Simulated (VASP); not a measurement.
OSZICAR of a VASP run on S (space group R-3):

**OSZICAR**
```
...
DAV:   4    -0.260920598407E+02    0.92090E-03   -0.29531E-03  2198   0.289E-01    0.159E-01
DAV:   5    -0.260920782684E+02   -0.18428E-04   -0.33781E-04  2226   0.103E-01    0.623E-02
DAV:   6    -0.260920800949E+02   -0.18265E-05   -0.33985E-05  2406   0.332E-02    0.220E-02
DAV:   7    -0.260920785824E+02    0.15125E-05   -0.85744E-06  2210   0.162E-02    0.764E-03
DAV:   8    -0.260920789817E+02   -0.39937E-06   -0.12650E-06  1548   0.721E-03
   9 F= -.26092079E+02 E0= -.26091552E+02  d E =-.204930E-02
       N       E                     dE             d eps       ncg     rms          rms(c)
DAV:   1    -0.260952872074E+02   -0.32086E-02   -0.53973E-01  1766   0.377E+00    0.679E-01
DAV:   2    -0.260955511295E+02   -0.26392E-03   -0.35112E-02  2174   0.111E+00    0.172E-01
DAV:   3    -0.260947947485E+02    0.75638E-03   -0.13572E-03  2362   0.214E-01    0.103E-01
DAV:   4    -0.260945908743E+02    0.20387E-03   -0.62035E-04  2186   0.130E-01    0.577E-02
DAV:   5    -0.260945863678E+02    0.45065E-05   -0.63843E-05  2226   0.453E-02    0.263E-02
DAV:   6    -0.260945858937E+02    0.47411E-06   -0.59696E-06  2274   0.139E-02
  10 F= -.26094586E+02 E0= -.26094027E+02  d E =-.455621E-02
       N       E                     dE             d eps       ncg     rms          rms(c)
DAV:   1    -0.261299799686E+02   -0.35394E-01   -0.17729E+00  1814   0.741E+00    0.194E+00
DAV:   2    -0.261027341603E+02    0.27246E-01   -0.72302E-02  2176   0.159E+00    0.589E-01
DAV:   3    -0.260929672864E+02    0.97669E-02   -0.18854E-02  2148   0.689E-01    0.222E-01
DAV:   4    -0.260922035607E+02    0.76373E-03   -0.24240E-03  2532   0.258E-01    0.126E-01
DAV:   5    -0.260922104352E+02   -0.68745E-05   -0.11181E-04  2500   0.630E-02    0.378E-02
DAV:   6    -0.260922180763E+02   -0.76410E-05   -0.20541E-05  2326   0.258E-02    0.125E-02
DAV:   7    -0.260922189062E+02   -0.82991E-06   -0.17403E-06  1506   0.795E-03
  11 F= -.26092219E+02 E0= -.26091854E+02  d E =0.236699E-02
       N       E                     dE             d eps       ncg     rms          rms(c)
DAV:   1    -0.261101787559E+02   -0.17961E-01   -0.62238E-01  1820   0.435E+00    0.114E+00
DAV:   2    -0.261004800527E+02    0.96987E-02   -0.25131E-02  2170   0.942E-01    0.342E-01
DAV:   3    -0.260970122185E+02    0.34678E-02   -0.66579E-03  2134   0.409E-01    0.136E-01
DAV:   4    -0.260967117157E+02    0.30050E-03   -0.88625E-04  2540   0.155E-01    0.740E-02
DAV:   5    -0.260966964312E+02    0.15285E-04   -0.40647E-05  2514   0.381E-02    0.228E-02
DAV:   6    -0.260966929064E+02    0.35248E-05   -0.73836E-06  2232   0.155E-02    0.717E-03
DAV:   7    -0.260966928360E+02    0.70432E-07   -0.66155E-07  1492   0.486E-03
  12 F= -.26096693E+02 E0= -.26096224E+02  d E =-.210694E-02
       N       E                     dE             d eps       ncg     rms          rms(c)
DAV:   1    -0.260993342082E+02   -0.26413E-02   -0.97575E-02  1760   0.161E+00    0.228E-01
DAV:   2    -0.260978420681E+02    0.14921E-02   -0.39361E-03  1964   0.377E-01    0.134E-01
DAV:   3    -0.260973749637E+02    0.46710E-03   -0.11125E-03  2176   0.172E-01    0.644E-02
DAV:   4    -0.260973265722E+02    0.48391E-04   -0.13825E-04  2420   0.638E-02    0.241E-02
DAV:   5    -0.260973219838E+02    0.45884E-05   -0.17434E-05  2318   0.229E-02    0.803E-03
DAV:   6    -0.260973214701E+02    0.51375E-06   -0.97680E-07  1462   0.597E-03
  13 F= -.26097321E+02 E0= -.26096869E+02  d E =-.628634E-03
       N       E                     dE             d eps       ncg     rms          rms(c)
DAV:   1    -0.261032247307E+02   -0.59027E-02   -0.26650E-01  1760   0.266E+00    0.376E-01
DAV:   2    -0.260991404798E+02    0.40843E-02   -0.10763E-02  1988   0.623E-01    0.222E-01
DAV:   3    -0.260978675185E+02    0.12730E-02   -0.30278E-03  2182   0.283E-01    0.107E-01
DAV:   4    -0.260977386177E+02    0.12890E-03   -0.37779E-04  2426   0.105E-01    0.400E-02
DAV:   5    -0.260977295076E+02    0.91101E-05   -0.48413E-05  2312   0.381E-02    0.133E-02
DAV:   6    -0.260977288790E+02    0.62862E-06   -0.29481E-06  1792   0.999E-03
  14 F= -.26097729E+02 E0= -.26097301E+02  d E =-.103604E-02
       N       E                     dE             d eps       ncg     rms          rms(c)
DAV:   1    -0.260980963654E+02   -0.36686E-03   -0.12747E-02  1760   0.573E-01    0.114E-01
DAV:   2    -0.260980131070E+02    0.83258E-04   -0.50070E-04  2180   0.145E-01    0.308E-02
DAV:   3    -0.260979755441E+02    0.37563E-04   -0.63299E-05  2174   0.436E-02    0.197E-02
DAV:   4    -0.260979664553E+02    0.90889E-05   -0.27315E-05  2318   0.273E-02    0.724E-03
DAV:   5    -0.260979659080E+02    0.54727E-06   -0.18084E-06  1426   0.864E-03
  15 F= -.26097966E+02 E0= -.26097545E+02  d E =-.237029E-03
       N       E                     dE             d eps       ncg     rms          rms(c)
DAV:   1    -0.260996212725E+02   -0.16548E-02   -0.11450E-01  1760   0.172E+00    0.347E-01
DAV:   2    -0.260988685018E+02    0.75277E-03   -0.44864E-03  2168   0.435E-01    0.916E-02
DAV:   3    -0.260985299806E+02    0.33852E-03   -0.56215E-04  2132   0.130E-01    0.591E-02
DAV:   4    -0.260984516579E+02    0.78323E-04   -0.24621E-04  2308   0.820E-02    0.218E-02
DAV:   5    -0.260984505197E+02    0.11382E-05   -0.19485E-05  2390   0.259E-02    0.933E-03
DAV:   6    -0.260984502391E+02    0.28061E-06   -0.67543E-07  1456   0.534E-03
  16 F= -.26098450E+02 E0= -.26098047E+02  d E =-.721360E-03
       N       E                     dE             d eps       ncg     rms          rms(c)
DAV:   1    -0.261032255814E+02   -0.47751E-02   -0.45581E-01  1760   0.343E+00    0.704E-01
DAV:   2    -0.261002207976E+02    0.30048E-02   -0.17834E-02  2144   0.869E-01    0.183E-01
DAV:   3    -0.260988766204E+02    0.13442E-02   -0.22186E-03  2126   0.258E-01    0.119E-01
DAV:   4    -0.260985639353E+02    0.31269E-03   -0.98834E-04  2300   0.164E-01    0.433E-02
DAV:   5    -0.260985631164E+02    0.81883E-06   -0.78967E-05  2390   0.521E-02    0.186E-02
DAV:   6    -0.260985630244E+02    0.92041E-07   -0.31657E-06  1968   0.107E-02
  17 F= -.26098563E+02 E0= -.26098193E+02  d E =-.834145E-03
       N       E                     dE             d eps       ncg     rms          rms(c)
DAV:   1    -0.260994693762E+02   -0.90626E-03   -0.79962E-02  1760   0.144E+00    0.285E-01
DAV:   2    -0.260989387619E+02    0.53061E-03   -0.31442E-03  2114   0.364E-01    0.765E-02
DAV:   3    -0.260987024199E+02    0.23634E-03   -0.39692E-04  2090   0.109E-01    0.482E-02
DAV:   4    -0.260986527999E+02    0.49620E-04   -0.16861E-04  2288   0.680E-02    0.184E-02
DAV:   5    -0.260986546995E+02   -0.18996E-05   -0.13244E-05  2378   0.214E-02    0.784E-03
DAV:   6    -0.260986552267E+02   -0.52723E-06   -0.46806E-07  1450   0.443E-03
  18 F= -.26098655E+02 E0= -.26098272E+02  d E =-.926348E-03
       N       E                     dE             d eps       ncg     rms          rms(c)
DAV:   1    -0.260992650445E+02   -0.61034E-03   -0.27897E-02  1760   0.841E-01    0.123E-01
DAV:   2    -0.260990340018E+02    0.23104E-03   -0.13396E-03  2108   0.221E-01    0.617E-02
DAV:   3    -0.260989516114E+02    0.82390E-04   -0.13593E-04  2168   0.627E-02    0.373E-02
DAV:   4    -0.260989309418E+02    0.20670E-04   -0.50601E-05  2114   0.359E-02    0.143E-02
DAV:   5    -0.260989290335E+02    0.19083E-05   -0.35276E-06  1948   0.110E-02    0.389E-03
DAV:   6    -0.260989285897E+02    0.44377E-06   -0.29903E-07  1300   0.315E-03
  19 F= -.26098929E+02 E0= -.26098543E+02  d E =-.273363E-03
       N       E                     dE             d eps       ncg     rms          rms(c)
DAV:   1    -0.261024224296E+02   -0.34934E-02   -0.25074E-01  1760   0.252E+00    0.369E-01
DAV:   2    -0.261003250645E+02    0.20974E-02   -0.12025E-02  2126   0.662E-01    0.186E-01
DAV:   3    -0.260995837759E+02    0.74129E-03   -0.12121E-03  2168   0.187E-01    0.114E-01
DAV:   4    -0.260994050541E+02    0.17872E-03   -0.46334E-04  2126   0.108E-01    0.431E-02
DAV:   5    -0.260993987483E+02    0.63058E-05   -0.35413E-05  2504   0.333E-02    0.124E-02
DAV:   6    -0.260993974985E+02    0.12498E-05   -0.11765E-06  1480   0.713E-03    0.521E-03
DAV:   7    -0.260993970698E+02    0.42865E-06   -0.34596E-07  1330   0.382E-03
  20 F= -.26099397E+02 E0= -.26099003E+02  d E =-.741843E-03
       N       E                     dE             d eps       ncg     rms          rms(c)
DAV:   1    -0.260998988577E+02   -0.50136E-03   -0.38140E-02  1760   0.983E-01    0.143E-01
DAV:   2    -0.260995816330E+02    0.31722E-03   -0.18355E-03  2138   0.258E-01    0.720E-02
DAV:   3    -0.260994687948E+02    0.11284E-03   -0.18682E-04  2168   0.735E-02    0.436E-02
DAV:   4    -0.260994409780E+02    0.27817E-04   -0.69140E-05  2138   0.419E-02    0.166E-02
DAV:   5    -0.260994387745E+02    0.22036E-05   -0.52343E-06  2246   0.129E-02    0.477E-03
DAV:   6    -0.260994382613E+02    0.51314E-06   -0.21243E-07  1360   0.294E-03
  21 F= -.26099438E+02 E0= -.26099041E+02  d E =-.783035E-03
       N       E                     dE             d eps       ncg     rms          rms(c)
DAV:   1    -0.260994523086E+02   -0.13534E-04   -0.21016E-03  1850   0.242E-01    0.480E-02
DAV:   2    -0.260994615967E+02   -0.92881E-05   -0.13407E-04  2240   0.676E-02    0.244E-02
DAV:   3    -0.260994602988E+02    0.12980E-05   -0.23751E-06  1848   0.102E-02    0.157E-02
DAV:   4    -0.260994602008E+02    0.97973E-07   -0.31981E-06  1622   0.958E-03
  22 F= -.26099460E+02 E0= -.26099063E+02  d E =-.219395E-04
```

Question: Which electronic solver shows in the log?

Answer: It is blocked Davidson (ALGO = Normal, or the opening steps of other solvers). The INCAR had ALGO = Normal.

Question: Can the final energy be trusted as converged?

Answer: Only within its own settings: the calculation finished and met its thresholds, but the plane-wave basis no longer fits the final cell. It stopped with EDIFF = 1E-6, NELM = 100, NSW = 50 and EDIFFG = -0.01 after 22 ionic steps (PBEsol GGA, plane waves, VASP's PBE PAW potentials (set 64)). Energy and stress use the plane-wave basis of the starting cell, while the cell shrank from 153.1 to 134.1 Å^3. A fresh run from the final cell is needed before its energy is compared with others.

The structure comes from a measured S entry of the Crystallography Open Database, whose conditions weren't checked. Its cell was scaled before the run, so the starting volume isn't the measured one. This run relaxes it. Symmetry was kept, so distortions that lower it aren't found. The run is one of a series of settings (EDIFFG = -0.01, IBRION = 2, ISIF = 3, NSW = 50 against the base run), some of them coarse on purpose.
